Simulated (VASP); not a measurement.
A periodic (001) film of AlP (zinc blende) (a strained bulk cell without vacuum) under uniaxial in-plane strain along a face diagonal of the cubic cell, the other in-plane axis held, normal axis and ions relaxed with LDA. Gaps from LDA in VASP (PAW), over mesh and path in the film cell's folded zone.

| strain (%) | gap (eV) |
|---|---|
| -1 | 1.337 |
| +1 | 1.335 |

Question: Take the line through the two rows and predict the gap at -2 %.

Answer: The slope is -0.001 eV per cent, which gives 1.336 + (-0.001)(-2) = 1.34 eV. The run gave 1.24 eV, -0.10 eV from the line, so the dependence isn't linear over this range; the two rows lie on either side of zero strain, where the degenerate top of the valence band splits under strain of either sign, so a line drawn across zero needn't hold on either side.

Runs of the series that failed, ran out of time, didn't relax or are held back are left out.

The compound is AlP in the zinc blende structure.
